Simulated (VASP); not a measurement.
Calculation: PBEsol GGA, VASP's PBE PAW potentials (set 64) (plane waves; VASP).

VASP input:

POSCAR:
```
Ag2O
1
    4.7055778965     0.0000000000     0.0000000000
   -0.0000000000     4.7055778965     0.0000000000
    0.0000000000     0.0000000000     4.7055778965
Ag O
4 2
Direct
  0.7500000000   0.2500000000   0.7500000000
  0.2500000000   0.7500000000   0.7500000000
  0.7500000000   0.7500000000   0.2500000000
  0.2500000000   0.2500000000   0.2500000000
  0.0000000000   0.0000000000   0.0000000000
  0.5000000000   0.5000000000   0.5000000000
```

**KPOINTS**
```
Automatic mesh
0
Gamma
6 6 6
0 0 0
```

**INCAR**
```
SYSTEM = Ag2O
PREC = Accurate
ENCUT = 520
EDIFF = 1E-6
NELM = 100
ALGO = Normal
LREAL = .FALSE.
LASPH = .TRUE.
ISMEAR = 1
SIGMA = 0.1
GGA = PS
LMAXMIX = 4
LWAVE = .FALSE.
LCHARG = .FALSE.
IBRION = 2
ISIF = 3
NSW = 60
EDIFFG = -0.02
```

POTCAR, in this order: Ag O (PBE.64 set). Program: vasp_std.

Output of the run:

### OSZICAR
```
       N       E                     dE             d eps       ncg     rms          rms(c)
DAV:   1     0.390687846280E+03    0.39069E+03   -0.28992E+04  1320   0.164E+03
DAV:   2    -0.477387762199E+01   -0.39546E+03   -0.38307E+03  1451   0.367E+02
DAV:   3    -0.275750131209E+02   -0.22801E+02   -0.22519E+02  1530   0.868E+01
DAV:   4    -0.278628938754E+02   -0.28788E+00   -0.28748E+00  1377   0.104E+01
DAV:   5    -0.278658416771E+02   -0.29478E-02   -0.29468E-02  1572   0.101E+00    0.219E+01
DAV:   6    -0.242540340101E+02    0.36118E+01   -0.23059E+01  1611   0.372E+01    0.130E+01
DAV:   7    -0.240008834207E+02    0.25315E+00   -0.21493E+00  1458   0.121E+01    0.934E+00
DAV:   8    -0.240937507759E+02   -0.92867E-01   -0.14852E+00  1414   0.648E+00    0.402E+00
DAV:   9    -0.239692872746E+02    0.12446E+00   -0.38410E-01  1686   0.393E+00    0.934E-01
DAV:  10    -0.239674984162E+02    0.17889E-02   -0.43174E-02  1348   0.116E+00    0.154E-01
DAV:  11    -0.239675639644E+02   -0.65548E-04   -0.50770E-04  1545   0.138E-01    0.127E-01
DAV:  12    -0.239675614522E+02    0.25122E-05   -0.69107E-05  1391   0.619E-02    0.447E-02
DAV:  13    -0.239675421690E+02    0.19283E-04   -0.98868E-05  1737   0.725E-02    0.924E-03
DAV:  14    -0.239675425969E+02   -0.42790E-06   -0.82901E-06  1284   0.187E-02
   1 F= -.23967543E+02 E0= -.23967680E+02  d E =-.239675E+02
```

**OUTCAR**
```
------------------------ aborting loop because EDIFF is reached ----------------------------------------
  FORCE on cell =-STRESS in cart. coord.  units (eV):
  Direction    XX          YY          ZZ          XY          YZ          ZX
  --------------------------------------------------------------------------------------
  Total       -0.0956398     -0.0956398     -0.0956398     -0.0000000     -0.0000000      0.0000000
  in kB       -1.4706540     -1.4706540     -1.4706540     -0.0000000     -0.0000000      0.0000000
  external PRESSURE =      -1.4706540 kB  Pullay stress =       0.0000000 kB
  volume of cell :      104.19
      direct lattice vectors                 reciprocal lattice vectors
     4.705577897  0.000000000  0.000000000     0.212513749  0.000000000  0.000000000
     0.000000000  4.705577897  0.000000000     0.000000000  0.212513749  0.000000000
     0.000000000  0.000000000  4.705577897     0.000000000  0.000000000  0.212513749
  FREE ENERGIE OF THE ION-ELECTRON SYSTEM (eV)
  ---------------------------------------------------
  free  energy   TOTEN  =       -23.9675425969 eV

  energy  without entropy=      -23.9679549021  energy(sigma->0) =      -23.96768003

 reached required accuracy - stopping structural energy minimisation
```
(Selected blocks of OUTCAR.)

The compound is Ag2O in the cuprite structure. It was relaxed first. The start is the result of an earlier pass.
